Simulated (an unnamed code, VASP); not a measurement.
# Cross-check of RbZnH3 between VASP and the unnamed code, part 2 of 3

One calculation is typed for both programs; each brings its own data sets. How far apart do they land? The cell is generated by rule, not measured, and may not be a known phase. The cell is taken from a series of runs on this material, whose earlier steps may have relaxed, scaled, displaced or heated it; both programs get it as it stands.

VASP 6.6.1 and the unnamed code.

So far: The starting structure; the unnamed code: zone-centre phonons, PBEsol.

**3. VASP: zone-centre phonons, PBEsol**

Level of this step: PBEsol; plane waves and PAW (Rb_sv, Zn, H); invented cell (VASP).

The same cell, functional and mesh now go to VASP, with its own data sets.

Lines of VASP's logs that name or quote its potential files are left out.

INCAR reads:

```
SYSTEM = RbZnH3
PREC = Accurate
ENCUT = 500
EDIFF = 1E-08
NELM = 120
ISMEAR = 0
SIGMA = 0.01
LREAL = .FALSE.
ALGO = Normal
GGA = PS
NBANDS = 34
LORBIT = 11
LWAVE = .FALSE.
LCHARG = .FALSE.
ISIF = 2
IBRION = 8
LEPSILON = .TRUE.
LASPH = .TRUE.
GGA_COMPAT = .FALSE.
EFERMI = MIDGAP
KPAR = 2
```

POSCAR reads:

```
RbZnH3
1.0
    5.6315236608      0.0000000000      0.0000000000
    0.0000000000      5.6315236608      0.0000000000
    0.0000000000      0.0000000000      3.9383181294
Rb Zn H
2 2 6
Direct
    0.5000000000      0.5000000000      0.0000000000
    0.0000000000      0.0000000000      0.0000000000
    0.0000000000      0.5000000000      0.5000000000
    0.5000000000      0.0000000000      0.5000000000
    0.2869042148      0.2130957852      0.5000000000
    0.7130957852      0.7869042148      0.5000000000
    0.2130957852      0.7130957852      0.5000000000
    0.7869042148      0.2869042148      0.5000000000
    0.0000000000      0.5000000000      0.0000000000
    0.5000000000      0.0000000000      0.0000000000
```

KPOINTS reads:

```
Automatic mesh
0
Gamma
6 6 8
0 0 0
```

The projector-augmented-wave data sets are Rb_sv, Zn and H (PBE family, release 64).

On the command line:

```sh
$ mpirun -np 2 vasp_std
```

The program printed:

```text
[banner, memory and clock lines left out]
running    2 mpi-ranks, on    1 nodes
 distrk:  each k-point on    1 cores,    2 groups
 distr:  one band on    1 cores,    1 groups

 POSCAR found type information on POSCAR RbZnH
 POSCAR found :  3 types and      10 ions
|                                                                             |
|               ----> ADVICE to this user running VASP <----                  |
|                                                                             |
|     You enforced a specific xc type in the INCAR file but a different       |
|     [... a line on the potential file left out ...]
|     I HOPE YOU KNOW WHAT YOU ARE DOING!                                     |
|                                                                             |

 LDA part: xc-table for (Slater+PW92), standard interpolation
 POSCAR, INCAR and KPOINTS ok, starting setup
 FFT: planning ... GRIDC
 FFT: planning ... GRID_SOFT
 FFT: planning ... GRID
 WAVECAR not read
 entering main loop
       N       E                     dE             d eps       ncg     rms          rms(c)
DAV:   1     0.335120119604E+03    0.33512E+03   -0.21114E+04  3400   0.150E+03
DAV:   2     0.770832966749E+01   -0.32741E+03   -0.30362E+03  3480   0.342E+02
DAV:   3    -0.256801035021E+02   -0.33388E+02   -0.33018E+02  4118   0.115E+02
DAV:   4    -0.275416147493E+02   -0.18615E+01   -0.18567E+01  5288   0.189E+01
DAV:   5    -0.275679027748E+02   -0.26288E-01   -0.26279E-01  4368   0.236E+00    0.105E+01
DAV:   6    -0.257924073991E+02    0.17755E+01   -0.32966E+00  4372   0.370E+01    0.695E+00
DAV:   7    -0.254923140743E+02    0.30009E+00   -0.22529E+00  3984   0.853E+00    0.269E+00
DAV:   8    -0.254949630327E+02   -0.26490E-02   -0.13714E-01  4114   0.179E+00    0.121E+00
DAV:   9    -0.254960354849E+02   -0.10725E-02   -0.13152E-02  4874   0.945E-01    0.194E-01
DAV:  10    -0.254961537426E+02   -0.11826E-03   -0.21173E-03  4434   0.423E-01    0.446E-02
DAV:  11    -0.254961347270E+02    0.19016E-04   -0.19124E-04  3810   0.792E-02    0.244E-02
DAV:  12    -0.254961455049E+02   -0.10778E-04   -0.40684E-05  4692   0.339E-02    0.605E-03
DAV:  13    -0.254961462056E+02   -0.70070E-06   -0.39057E-06  3910   0.122E-02    0.329E-03
DAV:  14    -0.254961458307E+02    0.37493E-06   -0.80508E-07  4780   0.882E-03    0.620E-04
DAV:  15    -0.254961458445E+02   -0.13852E-07   -0.78605E-08  3984   0.160E-03    0.229E-04
DAV:  16    -0.254961458385E+02    0.60209E-08   -0.35077E-09  2060   0.462E-04
   1 F= -.25496146E+02 E0= -.25496146E+02  d E =0.000000E+00
 Linear response reoptimize wavefunctions to high precision
DAV:   1    -0.254961458367E+02    0.17781E-08   -0.76134E-10  1994   0.175E-04
DAV:   2    -0.254961458366E+02    0.65484E-10   -0.20514E-10  1882   0.770E-05
 Linear response G [H, r] |phi>, progress :
  Direction:   1
       N       E                     dE             d eps       ncg     rms
RMM:   1    -0.133970379913E+03   -0.13397E+03    0.91455E+02  6148   0.949E+01
RMM:   2    -0.137624202785E+03   -0.36538E+01   -0.29352E+01  6201   0.252E+01
RMM:   3    -0.138348516827E+03   -0.72431E+00   -0.67016E+00  7067   0.750E+00
RMM:   4    -0.138589976113E+03   -0.24146E+00   -0.18431E+00  7851   0.316E+00
RMM:   5    -0.138648047107E+03   -0.58071E-01   -0.34869E-01  7896   0.128E+00
RMM:   6    -0.138659656398E+03   -0.11609E-01   -0.80164E-02  8092   0.564E-01
RMM:   7    -0.138661955306E+03   -0.22989E-02   -0.15132E-02  8156   0.256E-01
RMM:   8    -0.138662488494E+03   -0.53319E-03    0.36963E-04  8192   0.122E-01
RMM:   9    -0.138662602668E+03   -0.11417E-03    0.98074E-03  8330   0.602E-02
RMM:  10    -0.138662630503E+03   -0.27835E-04    0.33701E-03  8203   0.304E-02
RMM:  11    -0.138662636749E+03   -0.62468E-05    0.24128E-03  8211   0.173E-02
RMM:  12    -0.138662638448E+03   -0.16985E-05    0.17622E-03  8005   0.107E-02
RMM:  13    -0.138662639082E+03   -0.63372E-06    0.99452E-04  7847   0.769E-03
RMM:  14    -0.138662639100E+03   -0.18295E-07    0.84686E-04  7545   0.609E-03
RMM:  15    -0.138662639023E+03    0.76935E-07    0.66907E-04  7383   0.531E-03
RMM:  16    -0.138662639173E+03   -0.15028E-06    0.71890E-04  7109   0.489E-03
RMM:  17    -0.138662639325E+03   -0.15216E-06    0.63631E-04  7004   0.469E-03
RMM:  18    -0.138662639100E+03    0.22494E-06    0.72298E-04  6844   0.458E-03
RMM:  19    -0.138662639505E+03   -0.40495E-06    0.63210E-04  6723   0.451E-03
 Linear response G [H, r] |phi>, progress :
  Direction:   2
       N       E                     dE             d eps       ncg     rms
RMM:   1    -0.130045036088E+03   -0.13005E+03    0.98242E+02  6142   0.944E+01
RMM:   2    -0.136087662472E+03   -0.60426E+01   -0.28494E+01  6298   0.249E+01
RMM:   3    -0.136753668120E+03   -0.66601E+00   -0.67271E+00  7116   0.709E+00
[...]
RMM:   7    -0.247072567337E+00   -0.28599E-05   -0.10796E-06 16681   0.240E-03    0.276E-04
RMM:   8    -0.247072310446E+00    0.25689E-06   -0.23245E-07 17017   0.110E-03    0.140E-04
RMM:   9    -0.247071372058E+00    0.93839E-06    0.28122E-07 17244   0.549E-04    0.117E-04
RMM:  10    -0.247071296632E+00    0.75426E-07    0.21488E-07 16198   0.312E-04    0.209E-05
RMM:  11    -0.247071372425E+00   -0.75793E-07    0.55876E-08 17314   0.190E-04    0.300E-05
[...]
first order change of Fermi-energy  -0.19037E-04
 force on displaced ion       3 direction 1 :  -6.929  -5.115   0.000
 Born effective charge ion    3 direction 1 :   2.148  -0.194   0.000
 Linear response progress:
  Degree of freedom:   4/  8
       N       E                     dE             d eps       ncg     rms          rms(c)
RMM:   1    -0.211556009313E+00   -0.21156E+00   -0.14350E-02  6224   0.111E+00
RMM:   2    -0.211140348288E+00    0.41566E-03   -0.20744E-03  6620   0.192E-01    0.482E-02
RMM:   3    -0.211041247603E+00    0.99101E-04   -0.75841E-05  8144   0.361E-02    0.289E-02
RMM:   4    -0.210909271932E+00    0.13198E-03   -0.18398E-05  8545   0.153E-02    0.182E-03
RMM:   5    -0.210893839117E+00    0.15433E-04   -0.40437E-06  9584   0.485E-03    0.733E-04
RMM:   6    -0.210884148005E+00    0.96911E-05   -0.66742E-07  9825   0.198E-03    0.170E-04
RMM:   7    -0.210883732100E+00    0.41591E-06   -0.15323E-07 10341   0.809E-04    0.646E-05
RMM:   8    -0.210883790761E+00   -0.58661E-07   -0.99539E-08 10491   0.363E-04    0.366E-05
RMM:   9    -0.210883794757E+00   -0.39966E-08    0.38985E-08 10531   0.182E-04    0.197E-05
 first order change of Fermi-energy   0.14200E-04
 force on displaced ion       3 direction 3 :   0.000   0.000   0.422
 Born effective charge ion    3 direction 3 :   0.000   0.000   2.880
 Linear response progress:
  Degree of freedom:   5/  8
       N       E                     dE             d eps       ncg     rms          rms(c)
RMM:   1    -0.168698835824E-01   -0.16870E-01   -0.50721E-03 15097   0.456E-01
RMM:   2    -0.160405268731E-01    0.82936E-03   -0.15019E-03 10368   0.223E-01    0.107E-01
RMM:   3    -0.162591852405E-01   -0.21866E-03   -0.30573E-04 11767   0.749E-02    0.535E-02
RMM:   4    -0.167130843408E-01   -0.45390E-03   -0.13165E-04 10970   0.517E-02    0.114E-02
RMM:   5    -0.167871919198E-01   -0.74108E-04   -0.29451E-05 13542   0.170E-02    0.471E-03
RMM:   6    -0.168217554784E-01   -0.34564E-04   -0.59342E-06 13668   0.642E-03    0.956E-04
RMM:   7    -0.168224635322E-01   -0.70805E-06   -0.11338E-06 15268   0.247E-03    0.540E-04
RMM:   8    -0.168241422307E-01   -0.16787E-05   -0.40467E-07 15787   0.120E-03    0.142E-04
RMM:   9    -0.168241394192E-01    0.28115E-08    0.33260E-07 16397   0.556E-04    0.604E-05
RMM:  10    -0.168241467348E-01   -0.73156E-08   -0.53544E-08 16793   0.263E-04    0.222E-05
 first order change of Fermi-energy   0.57586E+00
 force on displaced ion       5 direction 1 :  -3.482   1.582   0.000
 Born effective charge ion    5 direction 1 :  -1.097   0.350   0.000
 Linear response progress:
  Degree of freedom:   6/  8
       N       E                     dE             d eps       ncg     rms          rms(c)
RMM:   1    -0.157909518753E-01   -0.15791E-01   -0.62557E-03 12925   0.361E-01
RMM:   2    -0.152556025272E-01    0.53535E-03   -0.71777E-04  9501   0.139E-01    0.712E-02
RMM:   3    -0.155296724315E-01   -0.27407E-03   -0.13375E-04 11081   0.401E-02    0.395E-02
RMM:   4    -0.160020866319E-01   -0.47241E-03   -0.68728E-05 10841   0.267E-02    0.353E-03
RMM:   5    -0.160632202497E-01   -0.61134E-04   -0.12754E-05 12772   0.844E-03    0.136E-03
RMM:   6    -0.160506472978E-01    0.12573E-04   -0.16314E-06 13487   0.307E-03    0.403E-04
RMM:   7    -0.160505191637E-01    0.12813E-06   -0.18905E-07 14385   0.113E-03    0.968E-05
RMM:   8    -0.160505724010E-01   -0.53237E-07    0.24342E-09 15077   0.477E-04    0.398E-05
RMM:   9    -0.160505479004E-01    0.24501E-07    0.99258E-08 15126   0.204E-04    0.981E-06
RMM:  10    -0.160505133810E-01    0.34519E-07    0.11660E-08 15135   0.104E-04    0.498E-06
RMM:  11    -0.160504906982E-01    0.22683E-07   -0.17187E-08 15537   0.558E-05    0.235E-06
RMM:  12    -0.160504736831E-01    0.17015E-07   -0.15233E-08 15253   0.359E-05    0.731E-07
RMM:  13    -0.160504789264E-01   -0.52433E-08   -0.48214E-09 14896   0.269E-05    0.905E-07
 first order change of Fermi-energy   0.47534E-04
 force on displaced ion       5 direction 3 :  -0.002   0.002  -2.117
 Born effective charge ion    5 direction 3 :   0.000  -0.000  -0.936
 Linear response progress:
  Degree of freedom:   7/  8
       N       E                     dE             d eps       ncg     rms          rms(c)
RMM:   1    -0.157463323966E-01   -0.15746E-01   -0.64979E-03 14124   0.291E-01
RMM:   2    -0.153918511680E-01    0.35448E-03   -0.52491E-04 11754   0.831E-02    0.634E-02
RMM:   3    -0.156521671425E-01   -0.26032E-03   -0.12964E-04 12461   0.340E-02    0.354E-02
RMM:   4    -0.161021377625E-01   -0.44997E-03   -0.69553E-05 12413   0.250E-02    0.512E-03
RMM:   5    -0.161865922040E-01   -0.84454E-04   -0.12347E-05 13910   0.876E-03    0.115E-03
RMM:   6    -0.161777001438E-01    0.88921E-05   -0.17687E-06 15032   0.294E-03    0.718E-04
RMM:   7    -0.161768378945E-01    0.86225E-06   -0.23706E-07 14892   0.131E-03    0.144E-04
RMM:   8    -0.161776549941E-01   -0.81710E-06   -0.24224E-07 16100   0.585E-04    0.652E-05
RMM:   9    -0.161776493380E-01    0.56561E-08   -0.94095E-08 16149   0.265E-04    0.227E-05
 first order change of Fermi-energy   0.13511E-03
 force on displaced ion       9 direction 1 :  -2.143  -0.464   0.000
 Born effective charge ion    9 direction 1 :  -0.878  -0.028   0.000
 Linear response progress:
  Degree of freedom:   8/  8
       N       E                     dE             d eps       ncg     rms          rms(c)
RMM:   1    -0.169720513505E-01   -0.16972E-01   -0.79701E-04  7855   0.393E-01
RMM:   2    -0.160327076155E-01    0.93934E-03   -0.68615E-04  7386   0.951E-02    0.940E-02
RMM:   3    -0.162763092170E-01   -0.24360E-03   -0.23664E-04  7239   0.547E-02    0.493E-02
RMM:   4    -0.168010755226E-01   -0.52477E-03   -0.15643E-04  7269   0.408E-02    0.699E-03
RMM:   5    -0.168872378915E-01   -0.86162E-04   -0.91444E-06  8116   0.112E-02    0.611E-04
RMM:   6    -0.168909418368E-01   -0.37039E-05   -0.13941E-06  9193   0.298E-03    0.353E-04
RMM:   7    -0.168896005408E-01    0.13413E-05   -0.34207E-07  9298   0.141E-03    0.198E-04
RMM:   8    -0.168908356757E-01   -0.12351E-05   -0.13812E-07  9528   0.653E-04    0.563E-05
RMM:   9    -0.168908432863E-01   -0.76105E-08   -0.78364E-08  9971   0.289E-04    0.128E-05
 first order change of Fermi-energy  -0.14691E-03
 force on displaced ion       9 direction 3 :   0.000   0.000  -1.907
 Born effective charge ion    9 direction 3 :   0.000   0.000  -1.754
 Born effective charges drift removed
 Linear response finished
```

(Continued in part 3 of 3.)

[Lines on the potential files, build, host, timing and source positions are cut from VASP's logs without a mark.]

[Logs are printed without paths, hosts, clocks, repeated set-up lines and the standing remarks that a program may print on its own settings, such as how far it seeks lower states.]

[Hosts, paths, dates, database ids (printed as entryN), source tags and the programs' standing remarks are cut or masked in the printed files.]

[VASP runs that did not converge can be left out without a line of their own.]
